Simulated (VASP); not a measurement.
These are PBE GGA, VASP's PBE PAW potentials (set 64) (plane waves; VASP) values and carry that method's errors.

VASP ran on this input.

File KPOINTS:
```
Automatic mesh
0
Gamma
6 4 1
0 0 0
```

### POSCAR
```
ZrO2(110) slab
1
    3.6192623179     0.0000000000     0.0000000000
    0.0000000000     5.1184091678     0.0000000000
    0.0000000000     0.0000000000    29.5607677942
Zr O
8 16
Direct
  0.0000000000   0.0000000000   0.2943706844
  0.5000000000   0.5000000000   0.3393526783
  0.0000000000   0.0000000000   0.4117403497
  0.5000000000   0.5000000000   0.4675361163
  0.0000000000   0.0000000000   0.5324638837
  0.5000000000   0.5000000000   0.5882596503
  0.0000000000   0.0000000000   0.6606473217
  0.5000000000   0.5000000000   0.7056293156
  0.5000000000   0.2404080813   0.2846438238
  0.0000000000   0.2536020672   0.3466958907
  0.0000000000   0.7463979328   0.3466958907
  0.5000000000   0.7595919187   0.2846438238
  0.5000000000   0.2495188671   0.4077019812
  0.0000000000   0.2498143450   0.4695458466
  0.0000000000   0.7501856550   0.4695458466
  0.5000000000   0.7504811329   0.4077019812
  0.5000000000   0.2501856550   0.5304541534
  0.0000000000   0.2504811329   0.5922980188
  0.0000000000   0.7495188671   0.5922980188
  0.5000000000   0.7498143450   0.5304541534
  0.5000000000   0.2463979328   0.6533041093
  0.0000000000   0.2595919187   0.7153561762
  0.0000000000   0.7404080813   0.7153561762
  0.5000000000   0.7536020672   0.6533041093
```

**INCAR**
```
# general
SYSTEM   =  ZrO2(110) slab
PREC     =  Normal
ENCUT    =  450
LREAL    =  Auto
LASPH    =  .TRUE.   # aspherical one-centre terms

# electronic loop
EDIFF    =  1E-6
NELM     =  100   # most electronic steps
NELMIN   =  4
ALGO     =  Normal   # blocked Davidson
LMAXMIX  =  4

# smearing
ISMEAR   =  0
SIGMA    =  0.05

# functional
GGA      =  PE   # PBE

# output
LWAVE    =  .FALSE.
LCHARG   =  .FALSE.
LORBIT   =  11   # lm-projected
LVHAR    =  .TRUE.

# other
LDIPOL   =  .TRUE.
IDIPOL   =  3
DIPOL    =  0.5 0.5 0.5
```

POTCAR, in this order: Zr_sv O (PBE.64 set). Program: vasp_std. Read from the step before: WAVECAR.

The run wrote:

**OUTCAR**
```
 ion  position               nearest neighbor table
   1  0.000  0.000  0.294-  10 2.02  11 2.02   9 2.21   9 2.21  12 2.21  12 2.21   2 3.40   2 3.40
                             2 3.40   2 3.40   3 3.47
   2  0.500  0.500  0.339-  12 2.09   9 2.09  11 2.22  10 2.22  10 2.22  11 2.22  13 2.39  16 2.39
                             1 3.40   1 3.40   1 3.40   1 3.40   4 3.79   3 3.80   3 3.80   3 3.80
   3  0.000  0.000  0.412-  14 2.13  15 2.13  13 2.22  16 2.22  13 2.22  16 2.22  10 2.32  11 2.32
                             1 3.47   4 3.54   4 3.54   4 3.54   4 3.54   5 3.57   2 3.80   2 3.80
   4  0.500  0.500  0.468-  13 2.18  16 2.18  15 2.22  14 2.22  14 2.22  15 2.22  17 2.26  20 2.26
                             3 3.54   3 3.54   3 3.54   3 3.54   6 3.57   5 3.68   5 3.68   5 3.68
   5  0.000  0.000  0.532-  18 2.18  19 2.18  17 2.22  20 2.22  17 2.22  20 2.22  14 2.26  15 2.26
                             6 3.54   6 3.54   6 3.54   6 3.54   3 3.57   4 3.68   4 3.68   4 3.68
   6  0.500  0.500  0.588-  17 2.13  20 2.13  19 2.22  18 2.22  18 2.22  19 2.22  21 2.32  24 2.32
                             8 3.47   5 3.54   5 3.54   5 3.54   5 3.54   4 3.57   7 3.80   7 3.80
   7  0.000  0.000  0.661-  22 2.09  23 2.09  21 2.22  24 2.22  21 2.22  24 2.22  18 2.39  19 2.39
                             8 3.40   8 3.40   8 3.40   8 3.40   5 3.79   6 3.80   6 3.80   6 3.80
   8  0.500  0.500  0.706-  21 2.02  24 2.02  23 2.21  22 2.21  22 2.21  23 2.21   7 3.40   7 3.40
                             7 3.40   7 3.40   6 3.47
   9  0.500  0.240  0.285-   2 2.09   1 2.21   1 2.21
  10  0.000  0.254  0.347-   1 2.02   2 2.22   2 2.22   3 2.32
  11  0.000  0.746  0.347-   1 2.02   2 2.22   2 2.22   3 2.32
  12  0.500  0.760  0.285-   2 2.09   1 2.21   1 2.21
  13  0.500  0.250  0.408-   4 2.18   3 2.22   3 2.22   2 2.39
  14  0.000  0.250  0.470-   3 2.13   4 2.22   4 2.22   5 2.26
  15  0.000  0.750  0.470-   3 2.13   4 2.22   4 2.22   5 2.26
  16  0.500  0.750  0.408-   4 2.18   3 2.22   3 2.22   2 2.39
...
```

### OSZICAR
```
       N       E                     dE             d eps       ncg     rms          rms(c)
DAV:   1    -0.225864101754E+03   -0.22586E+03   -0.42897E-05  3098   0.187E-02    0.112E-02
DAV:   2    -0.225864099443E+03    0.23105E-05   -0.17262E-05  2768   0.155E-02    0.327E-03
DAV:   3    -0.225864099443E+03    0.12369E-09   -0.15601E-06  1976   0.507E-03    0.125E-03
DAV:   4    -0.225864099428E+03    0.15567E-07   -0.55545E-07  1696   0.246E-03
   1 F= -.22586410E+03 E0= -.22586410E+03  d E =-.122001E-22
```

OUTCAR:
```
------------------------ aborting loop because EDIFF is reached ----------------------------------------
  FORCE on cell =-STRESS in cart. coord.  units (eV):
  Direction    XX          YY          ZZ          XY          YZ          ZX
  --------------------------------------------------------------------------------------
  Total      -13.2370502      4.5627742     -0.4530413      0.0000000      0.0000000      0.0000000
  in kB      -38.7285311     13.3496165     -1.3254934      0.0000000      0.0000000      0.0000000
  external PRESSURE =      -8.9014694 kB  Pullay stress =       0.0000000 kB
  volume of cell :      547.61
      direct lattice vectors                 reciprocal lattice vectors
     3.619262318  0.000000000  0.000000000     0.276299398  0.000000000  0.000000000
     0.000000000  5.118409168  0.000000000     0.000000000  0.195373204  0.000000000
     0.000000000  0.000000000 29.560767794     0.000000000  0.000000000  0.033828621
 POSITION                                       TOTAL-FORCE (eV/Angst)
 -----------------------------------------------------------------------------------
      0.00000      0.00000      8.70182        -0.000000      0.000000     -0.389905
      1.80963      2.55920     10.03153        -0.000000      0.000000     -0.011998
      0.00000      0.00000     12.17136        -0.000000      0.000000     -0.207264
      1.80963      2.55920     13.82073        -0.000000      0.000000     -0.656350
      0.00000      0.00000     15.74004        -0.000000      0.000000      0.656350
      1.80963      2.55920     17.38941        -0.000000      0.000000      0.207264
      0.00000      0.00000     19.52924        -0.000000      0.000000      0.011998
      1.80963      2.55920     20.85894        -0.000000      0.000000      0.389905
      1.80963      1.23051      8.41429        -0.000000     -0.032579     -0.014517
      0.00000      1.29804     10.24860        -0.000000     -0.024784      0.125895
      0.00000      3.82037     10.24860        -0.000000      0.024784      0.125895
      1.80963      3.88790      8.41429        -0.000000      0.032579     -0.014517
      1.80963      1.27714     12.05198        -0.000000     -0.059561      0.278050
      0.00000      1.27865     13.88014        -0.000000      0.075966      0.102176
      0.00000      3.83976     13.88014        -0.000000     -0.075966      0.102176
      1.80963      3.84127     12.05198         0.000000      0.059561      0.278050
      1.80963      1.28055     15.68063        -0.000000     -0.075966     -0.102176
      0.00000      1.28206     17.50878         0.000000      0.059561     -0.278050
      0.00000      3.83634     17.50878        -0.000000     -0.059561     -0.278050
      1.80963      3.83786     15.68063        -0.000000      0.075966     -0.102176
      1.80963      1.26117     19.31217        -0.000000      0.024784     -0.125895
      0.00000      1.32870     21.14648        -0.000000      0.032579      0.014517
      0.00000      3.78971     21.14648        -0.000000     -0.032579      0.014517
      1.80963      3.85724     19.31217        -0.000000     -0.024784     -0.125895
 -----------------------------------------------------------------------------------
    total drift:                                0.000000      0.000000      0.000000
  FREE ENERGIE OF THE ION-ELECTRON SYSTEM (eV)
  ---------------------------------------------------
  free  energy   TOTEN  =      -225.8640994276 eV

  energy  without entropy=     -225.8640994276  energy(sigma->0) =     -225.86409943

 total charge

# of ion       s       p       d       tot
------------------------------------------
    1        2.182   6.033   1.455   9.670
    2        2.168   6.044   1.341   9.553
    3        2.167   6.045   1.306   9.518
    4        2.165   6.045   1.290   9.500
    5        2.165   6.045   1.290   9.500
    6        2.167   6.045   1.306   9.518
    7        2.168   6.044   1.341   9.553
    8        2.182   6.033   1.455   9.670
    9        1.575   3.474   0.000   5.049
   10        1.578   3.544   0.000   5.122
   11        1.578   3.544   0.000   5.122
   12        1.575   3.474   0.000   5.049
   13        1.573   3.512   0.000   5.085
   14        1.574   3.538   0.000   5.112
   15        1.574   3.538   0.000   5.112
   16        1.573   3.512   0.000   5.085
   17        1.574   3.538   0.000   5.112
   18        1.573   3.512   0.000   5.085
   19        1.573   3.512   0.000   5.085
   20        1.574   3.538   0.000   5.112
   21        1.578   3.544   0.000   5.122
   22        1.575   3.474   0.000   5.049
   23        1.575   3.474   0.000   5.049
   24        1.578   3.544   0.000   5.122
--------------------------------------------------
tot         42.561 104.604  10.785 157.951
```
(Selected blocks of OUTCAR.)

This is a static run at fixed atoms and cell, and the slab is not fully relaxed: forces reach 0.66 eV/Å, so its energy is not that of the relaxed surface.  At this cut-off the stress carries a Pulay error, which pulls relaxed volumes low.

The cell is a thin slab with vacuum, built from ZrO2 (fluorite, the high-temperature cubic form, which is unstable at 0 K; the monoclinic form is the stable one): (110) face.
